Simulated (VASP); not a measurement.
Cost and result of VASP (PAW) for the band gap of HgTe (zinc blende). Gaps are without spin-orbit coupling. Each level names its cell: its own relaxed one, PBE's, or the starting one. A gap is the smallest over the k-mesh and a band path; hybrids may have named points in place of the path, and GW has the mesh alone. The cost counts the self-consistent run with its band path or extra points (for GW, with the PBE run and the diagonalisation ahead of it), each on the mesh and cut-off of its row, so the ratios hold those differences too. With PBE it took about 70 core-seconds. Costs are core time on shared hosts, one run each; read them as rough ratios.

mBJ is a potential without an energy functional, so only the levels count. Unless said otherwise, spin-orbit coupling is left out, though it shifts the bands of the heavy elements here.

| level | k-mesh | cut-off (eV) | band gap (eV) | cost over PBE |
|---|---|---|---|---|
| mBJ (TB09) (PBE cell) | 6×6×6 | 520 | 0.00 | within a factor of 2 |
| LDA (own cell) | 11×11×11 | 520 | 0.00 | within a factor of 2 |
| PBEsol (own cell) | 11×11×11 | 520 | 0.00 | within a factor of 2 |
| PBE (own cell) | 11×11×11 | 520 | 0.00 | reference |
| r2SCAN (own cell) | 11×11×11 | 520 | 0.00 | about 5 times |
| SCAN (own cell) | 11×11×11 | 520 | 0.00 | about 7 times |
| Hartree-Fock (PBE cell) | 6×6×6 | 520 | 4.46 | about 30 times |
| PBE0 (PBE cell) | 6×6×6 | 520 | … | … |

Fill in the missing entries.

- PBE0 (PBE cell), band gap (eV): 0.34
- PBE0 (PBE cell), cost over PBE: about 40 times

Left out are levels that failed, ran on another kind of processor or have no fit band path; at most nine are shown.

The compound is HgTe in the zinc blende structure.
